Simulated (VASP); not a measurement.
Calculation: vdW-DF-cx, VASP's PBE PAW potentials (set 64) (plane waves; VASP).

VASP ran on this input.

File KPOINTS:
```
k-points along high-symmetry lines
15
Line-mode
Reciprocal
  0.000000   0.000000   0.000000 ! GAMMA
  0.500000  -0.500000   0.500000 ! H

  0.500000  -0.500000   0.500000 ! H
  0.000000  -0.000000   0.500000 ! N

  0.000000  -0.000000   0.500000 ! N
  0.000000   0.000000   0.000000 ! GAMMA

  0.000000   0.000000   0.000000 ! GAMMA
  0.250000   0.250000   0.250000 ! P

  0.250000   0.250000   0.250000 ! P
  0.500000  -0.500000   0.500000 ! H

  0.250000   0.250000   0.250000 ! P
  0.000000  -0.000000   0.500000 ! N
```

INCAR:
```
ISMEAR = 0   # Gaussian
ENCUT = 520   # plane-wave cut-off (eV)
ICHARG = 11   # fixed density
EDIFF = 1E-7   # SCF stop (eV)
AGGAC = 0.0
SIGMA = 0.05   # width (eV)
LREAL = .FALSE.
PREC = Accurate
LWAVE = .FALSE.
LUSE_VDW = .TRUE.
GGA = CX
LASPH = .TRUE.   # aspherical one-centre terms
LORBIT = 11   # lm-projected
SYSTEM = K
NELM = 100
LCHARG = .FALSE.
ALGO = Normal   # blocked Davidson
```

### POSCAR
```
K
1.0
 -2.6400000000   2.6400000000   2.6400000000
  2.6400000000  -2.6400000000   2.6400000000
  2.6400000000   2.6400000000  -2.6400000000
K
1
Direct
  0.0000000000   0.0000000000   0.0000000000
```

POTCAR, in this order: K_sv (PBE.64 set). Program: vasp_std. Read from the step before: CHGCAR.

The run wrote:

**OSZICAR**
```
       N       E                     dE             d eps       ncg     rms          rms(c)
DAV:   1     0.474176112700E+02    0.47418E+02   -0.36776E+03  1440   0.853E+02
DAV:   2     0.260304760374E+01   -0.44815E+02   -0.44586E+02  1448   0.210E+02
DAV:   3     0.113304522675E+01   -0.14700E+01   -0.14669E+01  2328   0.345E+01
DAV:   4     0.109493941584E+01   -0.38106E-01   -0.38100E-01  2176   0.423E+00
DAV:   5     0.109444691138E+01   -0.49250E-03   -0.49249E-03  2184   0.308E-01
DAV:   6     0.109444177894E+01   -0.51324E-05   -0.51324E-05  2440   0.275E-02
DAV:   7     0.109444175883E+01   -0.20109E-07   -0.20140E-07  2360   0.155E-03
   1 F= 0.10944418E+01 E0= 0.10950881E+01  d E =-.129273E-02
```

OUTCAR:
```
 val. band max:        0.4917520256   @ k =   0.3571  -0.3571   0.3571

 cond. band min:       0.5094175669   @ k =   0.0714   0.0714   0.4286



 k-point     1 :       0.0000    0.0000    0.0000
  band No.  band energies     occupation
      1     -32.1531      2.00000
      2     -15.6672      2.00000
      3     -15.6672      2.00000
      4     -15.6672      2.00000
      5      -2.2324      2.00000
      6       4.2586      0.00000
      7       4.2586      0.00000
      8       4.2586      0.00000

 k-point     2 :       0.0357   -0.0357    0.0357
  band No.  band energies     occupation
      1     -32.1530      2.00000
      2     -15.6683      2.00000
      3     -15.6678      2.00000
      4     -15.6678      2.00000
      5      -2.2007      2.00000
      6       4.2195      0.00000
      7       4.2195      0.00000
      8       4.2776      0.00000

 k-point     3 :       0.0714   -0.0714    0.0714
  band No.  band energies     occupation
      1     -32.1527      2.00000
      2     -15.6716      2.00000
      3     -15.6694      2.00000
      4     -15.6694      2.00000
      5      -2.1062      2.00000
      6       4.1146      0.00000
      7       4.1146      0.00000
      8       4.3341      0.00000

 k-point     4 :       0.1071   -0.1071    0.1071
  band No.  band energies     occupation
      1     -32.1522      2.00000
      2     -15.6765      2.00000
      3     -15.6721      2.00000
      4     -15.6721      2.00000
      5      -1.9504      2.00000
      6       3.9718      0.00000
      7       3.9719      0.00000
      8       4.3338      0.00000

 k-point     5 :       0.1429   -0.1429    0.1429
  band No.  band energies     occupation
      1     -32.1516      2.00000
      2     -15.6826      2.00000
      3     -15.6758      2.00000
      4     -15.6758      2.00000
      5      -1.7356      2.00000
      6       3.8187      0.00000
      7       3.8187      0.00000
      8       3.9149      0.00000
...
```

The density is held fixed in this step, so its total energy and stress have no physical meaning. K is a metal: the band edges and occupations printed here come from filling states at the points of the path alone, so they show neither a gap nor the true Fermi level.

The compound is K in the bcc structure. The cell was not relaxed at this level.
